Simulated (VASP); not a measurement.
# Calculated records

### Zr2AlN (Zr/AlN/Zr): a layered stack

The cell holds 16 atoms: 8 Zr, 4 N and 4 Al. Cell: a = 3.130 Å, b = 3.130 Å, c = 44.886 Å, α = 90.0°, β = 90.0°, γ = 120.0°. It derives from  (Zr/AlN/Zr). Vacuum lies along c.

- method: PBE; plane waves and PAW (Zr_sv, N, Al) (and 1 further level or step)
- program: VASP 6.6.1
- settings of one run: PAW datasets (Zr_sv, N, Al), PAW release PBE 64, 9×9×1 k-mesh, ENCUT 400 eV, ISMEAR -1, SIGMA 0.1 eV
- notes: Values taken over the cell’s volume include its vacuum. The cell in the plane was kept as given and was not relaxed here.
- work function of the clean slab: 4.23 eV
- work function of the lower face: 4.27 eV

The work function is 4.23 eV at the upper face and 4.27 eV at the lower. At the Fermi level the layers hold between 0.0017 and 0.86 states/eV an atom; the least lies at a height of 21.4 Å.

Wall times in the study that this comes from, which may hold more runs than are used here (VASP, PBE, Zr2AlN, 16 atoms, k-mesh 9×9×1, cutoff 400 eV), all on 4 MPI ranks of AMD EPYC 7R43 (Zen 3), shared host:

| run | wall time |
| --- | --- |
| relaxation of atoms | 15 min |
| SCF and DOS | 3 min |
| energy of stored orbitals (altered settings) | 21 s |

Each time is that of one step. Some steps read the files of earlier runs, which need not all be listed here.

[Hosts, paths, dates, database ids (printed as entryN), source tags and the programs' standing remarks are cut or masked in the printed files.]

[Runs that stopped without an error message from VASP are left out.]

[In band tables of VASP the shares of atoms and orbitals are scaled to a sum of 1 inside the atoms' spheres.]
